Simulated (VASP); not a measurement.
OSZICAR of a VASP run on CsPbI₃ (cubic perovskite):

File OSZICAR:
```
       N       E                     dE             d eps       ncg     rms          rms(c)
DAV:   1     0.374421184079E+03    0.37442E+03   -0.18193E+04   520   0.147E+03
DAV:   2     0.280591617928E+02   -0.34636E+03   -0.33963E+03   626   0.318E+02
DAV:   3    -0.134369659220E+02   -0.41496E+02   -0.40871E+02   630   0.117E+02
DAV:   4    -0.151035606728E+02   -0.16666E+01   -0.16652E+01   732   0.302E+01
DAV:   5    -0.151348402700E+02   -0.31280E-01   -0.31267E-01   674   0.302E+00    0.425E+00
DAV:   6    -0.149162788133E+02    0.21856E+00   -0.40621E-01   754   0.476E+00    0.284E+00
DAV:   7    -0.148911561312E+02    0.25123E-01   -0.30500E-01   742   0.298E+00    0.905E-01
DAV:   8    -0.148923303762E+02   -0.11742E-02   -0.40597E-02   612   0.173E+00    0.279E-01
DAV:   9    -0.148928173986E+02   -0.48702E-03   -0.42240E-03   744   0.604E-01    0.702E-02
DAV:  10    -0.148927306034E+02    0.86795E-04   -0.59898E-04   672   0.224E-01    0.282E-02
DAV:  11    -0.148927807207E+02   -0.50117E-04   -0.25915E-04   714   0.116E-01    0.430E-02
DAV:  12    -0.148927772649E+02    0.34558E-05   -0.16687E-05   644   0.233E-02    0.280E-02
DAV:  13    -0.148927752280E+02    0.20369E-05   -0.48296E-06   692   0.175E-02    0.809E-03
DAV:  14    -0.148927746068E+02    0.62119E-06   -0.30355E-06   688   0.152E-02    0.203E-03
DAV:  15    -0.148927747455E+02   -0.13871E-06   -0.38824E-07   612   0.308E-03    0.183E-03
DAV:  16    -0.148927747789E+02   -0.33392E-07   -0.28091E-08   374   0.154E-03
   1 F= -.14892775E+02 E0= -.14892775E+02  d E =-.620637E-11
```

Task: Which electronic solver shows in the log?

Result: It is blocked Davidson (ALGO = Normal, or the opening steps of other solvers). The INCAR had ALGO = Normal.

Task: Can the final energy be trusted as converged?

Result: Self-consistency was reached. It stopped with EDIFF = 1E-7, NELM = 100 (PBEsol GGA, plane waves, VASP's PBE PAW potentials (set 64)).

The compound is CsPbI3 in the cubic perovskite structure, the ideal cubic form; the compound distorts at low or room temperature. This cell is one point of a volume scan, at 0.94 of the reference volume.
